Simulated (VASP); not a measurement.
Input:

```xyz
2
Lattice="0.0000 3.1200 3.1200 3.1200 0.0000 3.1200 3.1200 3.1200 0.0000" Properties=species:S:1:pos:R:3 pbc="T T T"
Sr     0.0000     0.0000     0.0000
Se     3.1200     3.1200     3.1200
```

The numbers are results of PBE GGA, VASP's PBE PAW potentials (set 64) (plane waves; VASP 6.6.1), not measurements. Numerical set-up: PREC = Normal, 500 eV cut-off, 4×4×4 Γ-centred mesh, Gaussian smearing of 0.010 eV, potentials Sr_sv_GW Se_GW.

Task: Give the stress tensor in GPa (positive for a compressed cell).

Result: 
```
1.26  0.00  0.00
0.00  1.26  0.00
0.00  0.00  1.26
```
The pressure is its mean diagonal, 1.26 GPa.

The compound is SrSe in the rock salt structure. The cell was not relaxed at this level. The k-mesh is coarse (spacing up to 0.44 per Å, 2π included), so the numbers may not be converged in it.
